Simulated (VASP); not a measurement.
# ZrAs in VASP: a series of runs

Runs on ZrAs. Level: PBE. Tasks: relaxation of shape and atoms at fixed volume, single point.

All numbers are computed with VASP 6.6.1; they aren't measurements. Logs are shortened: lines on timing, memory, paths and dates and some standing lists are left out, and cuts for length are marked.

## Step 1: The cell of the first run

It takes space group P-6m2 (No. 187, hexagonal). The conventional cell has a = 3.628 Å, b = 3.628 Å, c = 3.501 Å, α = 90.00°, β = 90.00°, γ = 120.00°. Zr (site symmetry -6m2) has 6 As at 2.73 Å and 8 Zr at 3.50 to 3.63 Å within 3.7 Å. Within 3.7 Å of As (site symmetry -6m2) lie 6 Zr at 2.73 Å and 8 As at 3.50 to 3.63 Å.

## Step 2: Relaxation of shape and atoms at fixed volume, PBE (19.96 Å³/atom)

File INCAR:

```
SYSTEM = ZrAs
PREC = Accurate ; ENCUT = 500
EDIFF = 1E-7 ; ISMEAR = 0
SIGMA = 0.05 ; LREAL = .FALSE.
LASPH = .TRUE. ; NELM = 120
ALGO = Normal ; ISIF = 4
LWAVE = .FALSE. ; LCHARG = .FALSE.
GGA = PE ; IBRION = 2
NSW = 60 ; EDIFFG = -0.01
GGA_COMPAT = .FALSE. ; NELMIN = 4
```

File KPOINTS:

```
Automatic mesh
0
G
  10 10 10
  0 0 0
```

File POSCAR:

```
ZrAs
1.0
    3.6284175148      0.0000000000      0.0000000000
   -1.8142087574      3.1423017434      0.0000000000
    0.0000000000      0.0000000000      3.5006545174
Zr As
1 1
Direct
    0.0000000000      0.0000000000      0.0000000000
    0.6666666667      0.3333333333      0.5000000000
```

Potentials or basis: VASP PAW PBE potentials, release 64 (Zr_sv, As).

Started as:

```console
$ cat potpaw_PBE.64/Zr_sv/POTCAR potpaw_PBE.64/As/POTCAR > POTCAR
$ mpirun -np 1 vasp_std > vasp.out
```

OUTCAR:

```text
SYSTEM = ZrAs
   PREC = Accurate
   ENCUT = 500
   EDIFF = 1E-7
   ISMEAR = 0
   LREAL = .FALSE.
   LASPH = .TRUE.
   NELM = 120
   ISIF = 4
   GGA = PE
   IBRION = 2
   NSW = 60
   EDIFFG = -0.01
   NELMIN = 4

 ion  position               nearest neighbor table
   1  0.000  0.000  0.000-   2 2.73   2 2.73   2 2.73   2 2.73   2 2.73   2 2.73
   2  0.667  0.333  0.500-   1 2.73   1 2.73   1 2.73   1 2.73   1 2.73   1 2.73

  LATTYP: Found a hexagonal cell.
 ALAT       =     3.6284175148
 C/A-ratio  =     0.9647882315

  Lattice vectors:

 A1 = (   3.6284175148,   0.0000000000,   0.0000000000)
 A2 = (  -1.8142087574,   3.1423017434,   0.0000000000)
 A3 = (   0.0000000000,   0.0000000000,   3.5006545174)

Analysis of symmetry for initial positions (statically):
=====================================================================
 Subroutine PRICEL returns:
 Original cell was already a primitive cell.

 Routine SETGRP: Setting up the symmetry group for a
 hexagonal supercell.

 Subroutine GETGRP returns: Found 12 space group operations
 (whereof 12 operations were pure point group operations)
 out of a pool of 24 trial point group operations.

The static configuration has the point symmetry D_3h.

Analysis of symmetry for dynamics (positions and initial velocities):
=====================================================================
 Subroutine PRICEL returns:
 Original cell was already a primitive cell.

 Routine SETGRP: Setting up the symmetry group for a
 hexagonal supercell.

 Subroutine GETGRP returns: Found 12 space group operations
 (whereof 12 operations were pure point group operations)
 out of a pool of 24 trial point group operations.

The dynamic configuration has the point symmetry D_3h.

 Subroutine INISYM returns: Found 12 space group operations
 (whereof 12 operations are pure point group operations),
 and found     1 'primitive' translations

----------------------------------------------------------------------------------------

                                     Primitive cell

  volume of cell :      39.9130

  direct lattice vectors                    reciprocal lattice vectors
     3.628417515  0.000000000  0.000000000     0.275602241  0.159119028  0.000000000
    -1.814208757  3.142301743  0.000000000     0.000000000  0.318238057  0.000000000
     0.000000000  0.000000000  3.500654517     0.000000000  0.000000000  0.285660866

  length of vectors
     3.628417515  3.628417515  3.500654517     0.318238057  0.318238057  0.285660866

  position of ions in fractional coordinates (direct lattice)
     0.000000000  0.000000000  0.000000000
     0.666666667  0.333333333  0.500000000

  ion indices of the primitive-cell ions
[... 100 lines left out ...]
   GGA     = PE    functional components
   LHFCALC =     F    Hartree Fock is set to
   AEXX    =    0.0000 exact exchange contribution
   IVDW    =     0    specifies the selected vdW correction
   LEPSILON=     F    determine dielectric tensor
   LRPA    =     F    only Hartree local field effects (RPA)
 conjugate gradient relaxation of ions
 non-spin polarized calculation
 Gauss-broadening in eV      SIGMA  =   0.05
  energy-cutoff  :      500.00
  volume of cell :       39.91
 maximum number of plane-waves:      1032
 NGX is ok and might be reduce to    28
   NGX = 13   NGY = 13   NGZ = 13

--------------------------------------- Ionic step        1  -------------------------------------------

 number of electron      17.0000000 magnetization

 Free energy of the ion-electron system (eV)
  ---------------------------------------------------
  ext. energy  EPLUGINS =         0.00000000
  ---------------------------------------------------
  free energy    TOTEN  =       -15.16603951 eV

  energy without entropy =      -15.16222237  energy(sigma->0) =      -15.16413094

------------------------ aborting loop because EDIFF is reached ----------------------------------------

  FORCE on cell =-STRESS in cart. coord.  units (eV):
  Direction    XX          YY          ZZ          XY          YZ          ZX
  --------------------------------------------------------------------------------------
  -------------------------------------------------------------------------------------
  Total        1.2347448      1.2347448      1.4651636      0.0000000      0.0000000      0.0000000
  in kB       49.5648038     49.5648038     58.8142155      0.0000000      0.0000000      0.0000000
  external PRESSURE =      52.6479410 kB  Pullay stress =       0.0000000 kB
[... 59 lines left out ...]
--------------------------------------- Ionic step        3  -------------------------------------------

 number of electron      17.0000000 magnetization

 Free energy of the ion-electron system (eV)
  ---------------------------------------------------
  ext. energy  EPLUGINS =         0.00000000
  ---------------------------------------------------
  free energy    TOTEN  =       -15.16654432 eV

  energy without entropy =      -15.16272735  energy(sigma->0) =      -15.16463584

 E-fermi :   8.0630     XC(G=0): -11.0637

 val. band max:        8.0596669174   @ k =   0.4000  -0.0000   0.5000
 cond. band min:       8.0638179725   @ k =   0.2000   0.1000   0.3000
 fundamental gap:      0.0041510552
 Fermi energy:         8.0629612620

 k-point     1 :       0.0000    0.0000    0.0000
  band No.  band energies     occupation
      1     -40.7163      2.00000
      2     -18.7042      2.00000
      3     -18.7042      2.00000
      4     -18.6260      2.00000
      5      -4.0387      2.00000
      6       6.5314      2.00000
      7       6.5314      2.00000
      8       6.5438      2.00000
      9       8.2056      0.00005
     10      10.7318      0.00000
     11      10.7318      0.00000
     12      12.0970      0.00000
[... 331 lines left out ...]
 k-point    24 :       0.4000    0.1000    0.1000
  band No.  band energies     occupation
      1     -40.6919      2.00000
      2     -18.9710      2.00000
      3     -18.7814      2.00000
      4     -18.6075      2.00000
      5      -2.3124      2.00000
      6       3.2393      2.00000
      7       5.9107      2.00000
      8       6.5300      2.00000
      9       7.9146      1.99997
     10      10.2926      0.00000
     11      11.2770      0.00000
     12      11.7512      0.00000

 [... further k-points ...]

------------------------ aborting loop because EDIFF is reached ----------------------------------------

  FORCE on cell =-STRESS in cart. coord.  units (eV):
  Direction    XX          YY          ZZ          XY          YZ          ZX
  --------------------------------------------------------------------------------------
  -------------------------------------------------------------------------------------
  Total        1.2646640      1.2646640      1.2617458      0.0000000      0.0000000      0.0000000
  in kB       50.7658112     50.7658112     50.6486726      0.0000000      0.0000000      0.0000000
  external PRESSURE =      50.7267650 kB  Pullay stress =       0.0000000 kB
[... 17 lines left out ...]
  FREE ENERGIE OF THE ION-ELECTRON SYSTEM (eV)
  ---------------------------------------------------
  free  energy   TOTEN  =       -15.1665443243 eV

  energy  without entropy=      -15.1627273523  energy(sigma->0) =      -15.16463584

 reached required accuracy - stopping structural energy minimisation
```

OSZICAR:

```text
N       E                     dE             d eps       ncg     rms          rms(c)
DAV:   1     0.115596238218E+03    0.11560E+03   -0.83435E+03  2016   0.127E+03
DAV:   2    -0.101425875824E+02   -0.12574E+03   -0.12133E+03  2340   0.317E+02
[... 21 lines left out ...]
   2 F= -.15166531E+02 E0= -.15164620E+02  d E =-.491579E-03
       N       E                     dE             d eps       ncg     rms          rms(c)
DAV:   1    -0.151666166510E+02   -0.85509E-04   -0.40697E-03  2036   0.661E-01    0.478E-02
DAV:   2    -0.151665597578E+02    0.56893E-04   -0.11856E-04  2356   0.945E-02    0.229E-02
DAV:   3    -0.151665443282E+02    0.15430E-04   -0.34792E-05  2520   0.541E-02    0.434E-03
DAV:   4    -0.151665443221E+02    0.61216E-08   -0.14278E-06  2448   0.905E-03    0.198E-03
DAV:   5    -0.151665443243E+02   -0.22039E-08   -0.14640E-07  1632   0.401E-03
   3 F= -.15166544E+02 E0= -.15164636E+02  d E =-.504819E-03
```

It took 2.8 min on 1 thread of AMD EPYC 7R13, shared host; peak memory 0.16 GiB.

Results:

| Item | Value |
| --- | --- |
| Free energy | -15.1665 eV |
| Energy gained by relaxing | 0.3 meV/atom |
| Ionic steps | 3 |
| Pressure after relaxing | 5.1 GPa |
| Band gap on the k mesh | zero (an odd number of electrons rules out a gap without spin polarisation) |

Step by step:
```csv
step,energy change (eV),largest force (eV/Å),pressure (GPa),volume (Å³)
1,0.0000,0.0000,5.26,39.91
2,-0.0005,0.0000,5.11,39.91
3,-0.0005,0.0000,5.07,39.91
```

Final structure:
```
CELL_PARAMETERS angstrom
3.62035 0.00000 0.00000
-1.81017 3.13531 0.00000
0.00000 0.00000 3.51628
ATOMIC_POSITIONS crystal
Zr 0.00000 0.00000 0.00000
As 0.66667 0.33333 0.50000
```

Caveat: an odd number of electrons without spin polarisation forces a metal; a magnetic or distorted state may lie lower.

## Step 3: Single point, PBE

This run uses another cell than the first one, of 21.00 Å³/atom.

File INCAR:

```
PREC     = Accurate       # precision mode
ENCUT    = 500            # plane-wave cutoff, eV
EDIFF    = 1E-6           # SCF threshold, eV
ISMEAR   = 0              # smearing method
SIGMA    = 0.05           # smearing width, eV
LREAL    = F              # projectors in reciprocal space
LASPH    = T              # aspherical terms in the spheres
NELM     = 120            # most SCF steps
ALGO     = Normal         # electronic algorithm
ISIF     = 2              # what is computed and relaxed
LWAVE    = F              # write WAVECAR
LCHARG   = F              # write CHGCAR
GGA      = PE             # functional
NBANDS   = 16             # bands
GGA_COMPAT= F
```

File KPOINTS:

```
Automatic mesh
0
Gamma
  10 10 10
```

File POSCAR:

```
ZrAs
1.0
    3.7216795808      0.0000000000      0.0000000000
   -1.8608397904      3.1911574869      0.0000000000
    0.0000000000      0.0000000000      3.5357155332
Zr As
1 1
Direct
    0.0000000000      0.0000000000      0.0000000000
    0.6666666667      0.3333333333      0.5000000000
```

Potentials or basis: VASP PAW PBE potentials, release 64 (Zr_sv, As).

Started as:

```console
$ cat potpaw_PBE.64/Zr_sv/POTCAR potpaw_PBE.64/As/POTCAR > POTCAR
$ mpirun -np 1 vasp_std > vasp.out
```

Run time: 3.7 min. Hardware: 1 thread of AMD EPYC 7R13, shared host; peak memory 0.22 GiB.

The run converged. Its results:

* Free energy: -15.1918 eV
* Pressure: -0.8 GPa
* Largest force: 0.059 eV/Å
* Band gap on the k mesh: zero (an odd number of electrons rules out a gap without spin polarisation)

Forces on the atoms (eV/Å):
```
Zr   0.000  0.059  0.000
As   0.000 -0.059  0.000
```

Stress tensor (GPa, compression positive):
```
-1.52  0.00  0.00
 0.00 -0.41  0.00
 0.00  0.00 -0.47
```

Levels at points of the mesh, in eV from the Fermi level:
```
           k point  band 5  band 6  band 7  band 8  band 9  band 10  band 11  band 12
(0.00, 0.00, 0.00)  -11.91   -1.64   -1.55   -1.40    0.18     2.49     2.51     3.59
(0.50, 0.00, 0.00)  -10.40   -4.94   -1.61   -1.13   -0.53     2.05     3.16     3.44
(0.00, 0.50, 0.00)  -10.37   -4.92   -1.61   -1.13   -0.61     2.01     3.17     3.44
(0.00, 0.00, 0.50)  -10.29   -5.63   -0.85   -0.82    0.52     0.62     3.40     3.44
(0.50, 0.00, 0.50)  -10.05   -4.09   -3.38   -2.34    0.20     3.08     3.84     3.84
(0.00, 0.50, 0.50)  -10.03   -4.08   -3.38   -2.42    0.26     3.11     3.80     3.86
```

Caveat: an odd number of electrons without spin polarisation forces a metal; a magnetic or distorted state may lie lower.
